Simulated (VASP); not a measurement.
# RbGaH4 (C222) in VASP: a series of runs

RbGaH4 is run at these levels: PBE, PBE+D3(BJ); tasks: relaxation of cell and atoms.

Program: VASP 6.6.1. These are calculated values, not measurements. Logs are shortened: lines on timing, memory, paths and dates and some standing lists are left out, and cuts for length are marked.

## 1. The cell of the first run

The structure is orthorhombic, space group C222 (No. 21). The conventional cell has a = 5.365 Å, b = 5.610 Å, c = 4.086 Å, α = 90.00°, β = 90.00°, γ = 90.00°. Within 3.9 Å of Rb (site symmetry 222) lie 24 H at 2.52 to 3.78 Å and 8 Ga at 3.37 to 3.47 Å and 4 Rb at 3.88 Å. Ga (site symmetry 222) has 4 H at 1.17 Å within 1.6 Å. Within 1.6 Å of H (site symmetry 1) lie 1 Ga at 1.17 Å.

## 2. Relaxation of cell and atoms, PBE

INCAR

```
SYSTEM = RbGaH4
PREC     = Accurate       ! precision mode
ENCUT    = 500            ! plane-wave cutoff, eV
EDIFF    = 1E-7           ! SCF threshold, eV
ISMEAR   = -1             ! smearing method
SIGMA    = 0.112          ! smearing width, eV
LREAL    = .False.        ! projectors in reciprocal space
LASPH    = .True.         ! aspherical terms in the spheres
NELM     = 120            ! most SCF steps
ALGO     = Normal         ! electronic algorithm
ISIF     = 3              ! what is computed and relaxed
LWAVE    = .False.        ! write WAVECAR
LCHARG   = .False.        ! write CHGCAR
GGA      = PE             ! functional
IBRION   = 2              ! ionic algorithm
NSW      = 60             ! ionic steps
EDIFFG   = -0.01          ! ionic threshold
GGA_COMPAT= .False.      
NELMIN   = 4
```

KPOINTS

```
Automatic mesh
0
Gamma
  5 5 5
  0 0 0
```

POSCAR

```
RbGaH4
1.0
    2.8047710000      2.6827130000      0.0000000000
    2.8047710000     -2.6827130000      0.0000000000
    0.0000000000      0.0000000000     -4.0858040000
Rb Ga H
1 1 4
Direct
    0.0000000000      0.0000000000      0.0000000000
    0.5000000000      0.5000000000      0.5000000000
    0.5010000000      0.2590000000      0.6730000000
    0.4990000000      0.7410000000      0.6730000000
    0.2590000000      0.5010000000      0.3270000000
    0.7410000000      0.4990000000      0.3270000000
```

Potentials or basis: VASP PAW PBE potentials, release 64 (Rb_sv, Ga_d, H).

On the command line:

```console
> cat potpaw_PBE.64/Rb_sv/POTCAR potpaw_PBE.64/Ga_d/POTCAR potpaw_PBE.64/H/POTCAR > POTCAR
> mpirun -np 1 vasp_std > vasp.out
```

OUTCAR:

```text
SYSTEM = RbGaH4
   PREC = Accurate
   ENCUT = 500
   EDIFF = 1E-7
   ISMEAR = -1
   LREAL = .False.
   LASPH = .True.
   NELM = 120
   ISIF = 3
   GGA = PE
   IBRION = 2
   NSW = 60
   EDIFFG = -0.01
   NELMIN = 4

 ion  position               nearest neighbor table
   1  0.000  0.000  0.000-   3 2.52   4 2.52   5 2.52   6 2.52   3 2.60   5 2.60   6 2.60   4 2.60
                             2 3.37   2 3.37   2 3.37   2 3.37   2 3.47   2 3.47   2 3.47   2 3.47
   2  0.500  0.500  0.500-   3 1.17   4 1.17   5 1.17   6 1.17   1 3.37   1 3.37   1 3.37   1 3.37
                             1 3.47   1 3.47   1 3.47   1 3.47
   3  0.501  0.259  0.673-   2 1.17   1 2.52   1 2.60
   4  0.499  0.741  0.673-   2 1.17   1 2.52   1 2.60
   5  0.259  0.501  0.327-   2 1.17   1 2.52   1 2.60
   6  0.741  0.499  0.327-   2 1.17   1 2.52   1 2.60

  LATTYP: Found a base centered orthorhombic cell.
 ALAT       =     5.3654260000
 B/A-ratio  =     1.0454979716
 C/A-ratio  =     0.7615059829

  Lattice vectors:

 A1 = (  -2.8047710000,   2.6827130000,   0.0000000000)
 A2 = (   2.8047710000,   2.6827130000,   0.0000000000)
 A3 = (   0.0000000000,   0.0000000000,  -4.0858040000)

Analysis of symmetry for initial positions (statically):
=====================================================================
 Subroutine PRICEL returns:
 Original cell was already a primitive cell.

 Routine SETGRP: Setting up the symmetry group for a
 base centered orthorhombic supercell.

 Subroutine GETGRP returns: Found  4 space group operations
 (whereof  4 operations were pure point group operations)
 out of a pool of  8 trial point group operations.

The static configuration has the point symmetry D_2 .

Analysis of symmetry for dynamics (positions and initial velocities):
=====================================================================
 Subroutine PRICEL returns:
 Original cell was already a primitive cell.

 Routine SETGRP: Setting up the symmetry group for a
 base centered orthorhombic supercell.

 Subroutine GETGRP returns: Found  4 space group operations
 (whereof  4 operations were pure point group operations)
 out of a pool of  8 trial point group operations.

The dynamic configuration has the point symmetry D_2 .

 Subroutine INISYM returns: Found  4 space group operations
 (whereof  4 operations are pure point group operations),
 and found     1 'primitive' translations

----------------------------------------------------------------------------------------

                                     Primitive cell

  volume of cell :      61.4864

  direct lattice vectors                    reciprocal lattice vectors
     2.804771000  2.682713000  0.000000000     0.178267673  0.186378491  0.000000000
     2.804771000 -2.682713000  0.000000000     0.178267673 -0.186378491  0.000000000
     0.000000000  0.000000000 -4.085804000     0.000000000  0.000000000 -0.244749871

  length of vectors
     3.881196903  3.881196903  4.085804000     0.257907551  0.257907551  0.244749871
[... 93 lines left out ...]
   IBRION =      2    ionic relax: 0-MD 1-quasi-New 2-CG
   NFREE  =      1    steps in history (QN), initial steepest desc. (CG)
   ISIF   =      3    stress and relaxation
   ISYM   =      2    0-nonsym 1-usesym 2-fastsym
   POTIM  = 0.5000    time-step for ionic-motion
   TEBEG  =    0.0;   TEEND  =   0.0 temperature during run
   PSTRESS=    0.0 pullay stress
   NELECT =      26.0000    total number of electrons
   NUPDOWN=      -1.0000    fix difference up-down
   EMIN   =  10.00;   EMAX   =-10.00  energy-range for DOS
   EFERMI =   0.00;   METHOD = LEGACY
   ISMEAR =    -1;   SIGMA  =   0.11  broadening in eV -4-tet -1-fermi 0-gaus
   EFERMI_NEDOS =   21; number of points for ismear=-14 and -15
   IALGO  =     38    algorithm
   IMIX   =      4    mixing-type and parameters
     AMIX     =   0.40;   BMIX     =  1.00
     AMIX_MAG =   1.60;   BMIX_MAG =  1.00
  volume/ion in A,a.u.               =      10.25        69.16
  Fermi-wavevector in a.u.,A,eV,Ry     =   1.228777  2.322051 20.543324  1.509892
  Thomas-Fermi vector in A             =   2.363689
   LORBIT       =      0    0 simple, 1 ext, 2 COOP (PROOUT), +10 PAW based schemes
   GGA     = PE    functional components
   LHFCALC =     F    Hartree Fock is set to
   AEXX    =    0.0000 exact exchange contribution
   IVDW    =     0    specifies the selected vdW correction
   LEPSILON=     F    determine dielectric tensor
   LRPA    =     F    only Hartree local field effects (RPA)
 conjugate gradient relaxation of ions
 non-spin polarized calculation
  energy-cutoff  :      500.00
  volume of cell :       61.49
 maximum number of plane-waves:      1575
   NGX = 15   NGY = 15   NGZ = 15

--------------------------------------- Ionic step        1  -------------------------------------------

 number of electron      26.0000002 magnetization

 Free energy of the ion-electron system (eV)
  ---------------------------------------------------
  ext. energy  EPLUGINS =         0.00000000
  ---------------------------------------------------
  free energy    TOTEN  =        -8.99308210 eV

  energy without entropy =       -8.99308210  energy(sigma->0) =       -8.99308210

 E-fermi :   3.0017     XC(G=0):  -9.2826

 val. band max:        0.7792565844   @ k =   0.0000   0.0000   0.0000
 cond. band min:       5.2289623457   @ k =   0.0000   0.0000   0.2000
 fundamental gap:      4.4497057613
 Fermi energy:         3.0017441591

 k-point     1 :       0.0000    0.0000    0.0000
  band No.  band energies     occupation
      1     -24.4442      2.00000
      2     -13.2163      2.00000
      3     -13.1547      2.00000
      4     -13.1261      2.00000
      5     -12.4165      2.00000
      6     -12.3560      2.00000
[... 584 lines left out ...]
  FREE ENERGIE OF THE ION-ELECTRON SYSTEM (eV)
  ---------------------------------------------------
  free  energy   TOTEN  =       -15.2530466517 eV

  energy  without entropy=      -15.1900358580  energy(sigma->0) =      -15.22154125

[... ionic steps 4 to 21 ...]

--------------------------------------- Ionic step       22  -------------------------------------------

 number of electron      25.9999971 magnetization

------------------------ aborting loop because EDIFF is reached ----------------------------------------
[... 75 lines left out ...]
--------------------------------------- Ionic step       24  -------------------------------------------

 number of electron      25.9999962 magnetization

 Free energy of the ion-electron system (eV)
  ---------------------------------------------------
  ext. energy  EPLUGINS =         0.00000000
  ---------------------------------------------------
  free energy    TOTEN  =       -18.04969743 eV

  energy without entropy =      -18.04969742  energy(sigma->0) =      -18.04969743

 E-fermi :   0.3524     XC(G=0):  -7.1816

 val. band max:       -1.6984392686   @ k =   0.4000   0.4000   0.0000
 cond. band min:       2.3871177224   @ k =   0.4000   0.0000   0.4000
 fundamental gap:      4.0855569910
 Fermi energy:         0.3523597165

 k-point     1 :       0.0000    0.0000    0.0000
  band No.  band energies     occupation
      1     -27.3577      2.00000
      2     -13.9014      2.00000
      3     -13.8897      2.00000
      4     -13.8892      2.00000
      5     -13.7558      2.00000
      6     -13.7448      2.00000
[... 504 lines left out ...]
  FREE ENERGIE OF THE ION-ELECTRON SYSTEM (eV)
  ---------------------------------------------------
  free  energy   TOTEN  =       -18.0496974344 eV

  energy  without entropy=      -18.0496974245  energy(sigma->0) =      -18.04969743

 reached required accuracy - stopping structural energy minimisation
```

CONTCAR:

```text
RbGaH4
   1.00000000000000
     3.4606269447388742    3.3944488045830652    0.0000000000000000
     3.4606269447388742   -3.3944488045830652    0.0000000000000000
     0.0000000000000000    0.0000000000000000   -4.5223583686489066
  Rb              Ga              H
     1     1     4
Direct
     0.0000000000000000    0.0000000000000000    0.0000000000000000
     0.5000000000000000    0.5000000000000000    0.5000000000000000
     0.5018698921625784    0.2328511233932555    0.7050575617330018
     0.4981301078374213    0.7671488766067444    0.7050575617330018
     0.2328511233932555    0.5018698921625784    0.2949424382669981
     0.7671488766067444    0.4981301078374213    0.2949424382669981

  0.00000000E+00  0.00000000E+00  0.00000000E+00
  0.00000000E+00  0.00000000E+00  0.00000000E+00
  0.00000000E+00  0.00000000E+00  0.00000000E+00
  0.00000000E+00  0.00000000E+00  0.00000000E+00
  0.00000000E+00  0.00000000E+00  0.00000000E+00
  0.00000000E+00  0.00000000E+00  0.00000000E+00
```

Run time: 13 min. Hardware: 1 thread of Intel Xeon 8259CL, shared host; peak memory 0.18 GiB.

Results:

```yaml
Free_energy: -18.0497 eV
Relaxed_volume: 17.71 Å³/atom
Relaxed_cell: a = 4.847 Å, b = 4.847 Å, c = 4.522 Å, α = 90.00°, β = 90.00°, γ = 88.89°
Space_group_after_relaxing_to_0.1_Å: C222 (No. 21)
Energy_gained_by_relaxing: 1509.4 meV/atom
Ionic_steps: 24
Pressure_after_relaxing: 0.0 GPa
Largest_force_after_relaxing: 0.006 eV/Å
Band_gap_on_the_k_mesh: 4.09 eV (least direct gap 4.28 eV)
```

Forces in eV/Å, atoms in the order of the input:
```
Rb   0.000  0.000  0.000
Ga   0.000  0.000  0.000
H   -0.001  0.005 -0.002
H    0.001 -0.005 -0.002
H   -0.001 -0.005  0.002
H    0.001  0.005  0.002
```

The path:
```
step  energy change (eV)  largest force (eV/Å)  pressure (GPa)  volume (Å³)
   1              0.0000               12.8964           65.93        61.49
   2             -6.1944                0.7520           -2.89       107.17
   3             -6.2600                0.7831           -2.88       105.24
   4             -6.3699                0.9196           -2.86       102.86
   5             -8.1830                1.2166            4.43        80.41
   6             -7.5152                1.6649           19.62        70.52
   7             -8.2050                1.0027            5.86        78.86
   8             -8.2160                0.7783            7.12        77.75
   9             -8.2149                0.8527            6.71        78.10
  10             -8.5630                0.7603            3.68        84.20
  11             -8.9336                0.6422           -0.38        98.45
  12             -8.9696                0.6272           -1.23       103.62
  13             -8.9738                0.6241           -1.50       105.47
  14             -9.0457                0.0910            0.41       103.86
  15             -9.0458                0.0896            0.34       103.91
  16             -9.0494                0.0744            0.25       104.62
  17             -9.0552                0.0325           -0.01       106.73
  18             -9.0554                0.0248           -0.06       107.25
  19             -9.0554                0.0240           -0.06       107.32
  20             -9.0558                0.0176           -0.05       107.12
  21             -9.0563                0.0053           -0.03       106.73
  22             -9.0561                0.0223            0.02       105.95
  23             -9.0564                0.0064           -0.01       106.44
  24             -9.0566                0.0059            0.01       106.25
```

Final structure:
```xyz
6
Lattice="3.4606 3.3944 0.0000 3.4606 -3.3944 0.0000 0.0000 0.0000 -4.5224" Properties=species:S:1:pos:R:3 pbc="T T T"
Rb    0.0000    0.0000    0.0000
Ga    3.4606    0.0000   -2.2612
H     2.5426    0.9132   -3.1885
H     4.3787   -0.9132   -3.1885
H     2.5426   -0.9132   -1.3338
H     4.3787    0.9132   -1.3338
```

Levels at points of the mesh, in eV from the valence-band top:
| k point | band 9 | band 10 | band 11 | band 12 | band 13 | band 14 | band 15 | band 16 | band 17 |
| --- | --- | --- | --- | --- | --- | --- | --- | --- | --- |
| (0.00, 0.00, 0.00) | -9.70 | -6.11 | -1.11 | -0.35 | -0.33 | 4.30 | 4.98 | 5.27 | 7.65 |

Caveat: the volume moved by over 15 % at a fixed basis, so the end points are rough.

## 3. Relaxation of cell and atoms, PBE+D3(BJ)

INCAR

```
  PREC = Accurate
  ENCUT = 500
  EDIFF = 1E-7
  ISMEAR = -1
  SIGMA = 0.112
  LREAL = False
  LASPH = True
  NELM = 120
  ALGO = Normal
  ISIF = 3
  LWAVE = False
  LCHARG = False
  GGA = PE
  IVDW = 12
  IBRION = 2
  NSW = 60
  EDIFFG = -0.01
  GGA_COMPAT = False
  NELMIN = 4
```

KPOINTS

```
Automatic mesh
0
Gamma
  5 5 5
```

POSCAR is that of step 2.

Potentials or basis: VASP PAW PBE potentials, release 64 (Rb_sv, Ga_d, H).

On the command line:

```console
> cat potpaw_PBE.64/Rb_sv/POTCAR potpaw_PBE.64/Ga_d/POTCAR potpaw_PBE.64/H/POTCAR > POTCAR
> mpirun -np 1 vasp_std > vasp.out
```

It took 12 min on 1 thread of Intel Xeon 8259CL, shared host; peak memory 0.2 GiB.

Results (log left out):

| Property | Result |
| --- | --- |
| Free energy | -18.5967 eV |
| Relaxed volume | 16.53 Å³/atom |
| Relaxed cell | a = 4.782 Å, b = 4.782 Å, c = 4.339 Å, α = 90.00°, β = 90.00°, γ = 89.34° |
| Space group after relaxing (to 0.1 Å) | C222 (No. 21) |
| Energy gained by relaxing | 1449.4 meV/atom |
| Ionic steps | 23 |
| Pressure after relaxing | 0.0 GPa |
| Largest force after relaxing | 0.005 eV/Å |
| Band gap on the k mesh | 3.92 eV (least direct gap 4.27 eV) |
| Dispersion energy per atom | -0.094 eV |

Forces in eV/Å, atoms in the order of the input:
```
Rb   0.000  0.000  0.000
Ga   0.000  0.000  0.000
H    0.004 -0.003 -0.002
H   -0.004  0.003 -0.002
H    0.004  0.003  0.002
H   -0.004 -0.003  0.002
```

The path:
| step | energy change (eV) | largest force (eV/Å) | pressure (GPa) | volume (Å³) |
| --- | --- | --- | --- | --- |
| 1 | 0.0000 | 12.8947 | 63.56 | 61.49 |
| 2 | -5.8475 | 0.7527 | -3.42 | 105.22 |
| 3 | -5.9345 | 0.8103 | -3.45 | 103.10 |
| 4 | -6.0814 | 0.9994 | -3.45 | 100.49 |
| 5 | -7.9731 | 1.1289 | 3.82 | 79.40 |
| 6 | -7.3139 | 1.8228 | 18.72 | 70.06 |
| 7 | -7.9983 | 0.8963 | 5.25 | 77.91 |
| 8 | -8.0081 | 0.6681 | 6.47 | 76.89 |
| 9 | -8.0072 | 0.7454 | 6.06 | 77.22 |
| 10 | -8.2941 | 0.6633 | 3.37 | 82.57 |
| 11 | -8.6026 | 0.5556 | -0.48 | 95.27 |
| 12 | -8.6267 | 0.5437 | -1.23 | 99.31 |
| 13 | -8.6796 | 0.0883 | 0.46 | 97.82 |
| 14 | -8.6796 | 0.0879 | 0.45 | 97.84 |
| 15 | -8.6846 | 0.0779 | 0.30 | 98.60 |
| 16 | -8.6920 | 0.0544 | -0.08 | 100.91 |
| 17 | -8.6922 | 0.0518 | -0.14 | 101.32 |
| 18 | -8.6937 | 0.0362 | -0.12 | 101.00 |
| 19 | -8.6957 | 0.0140 | -0.09 | 100.04 |
| 20 | -8.6961 | 0.0424 | 0.13 | 99.36 |
| 21 | -8.6961 | 0.0276 | 0.07 | 99.55 |
| 22 | -8.6965 | 0.0135 | 0.03 | 99.39 |
| 23 | -8.6965 | 0.0049 | -0.01 | 99.20 |

Final structure:
```yaml
crystal:
  lattice:
    - [3.40041, 3.36166, 0.00000]
    - [3.40041, -3.36166, 0.00000]
    - [0.00000, 0.00000, -4.33908]
  atoms:
    - { symbol: Rb, position: [0.00000, 0.00000, 0.00000] }
    - { symbol: Ga, position: [0.50000, 0.50000, 0.50000] }
    - { symbol: H, position: [0.50108, 0.22905, 0.71173] }
    - { symbol: H, position: [0.49892, 0.77095, 0.71173] }
    - { symbol: H, position: [0.22905, 0.50108, 0.28827] }
    - { symbol: H, position: [0.77095, 0.49892, 0.28827] }
```

Levels at points of the mesh, in eV from the valence-band top:
```tsv
k point	band 9	band 10	band 11	band 12	band 13	band 14	band 15	band 16	band 17
(0.00, 0.00, 0.00)	-9.78	-6.44	-1.26	-0.53	-0.51	4.32	4.81	5.12	7.73
```

Caveat: the volume moved by over 15 % at a fixed basis, so the end points are rough.
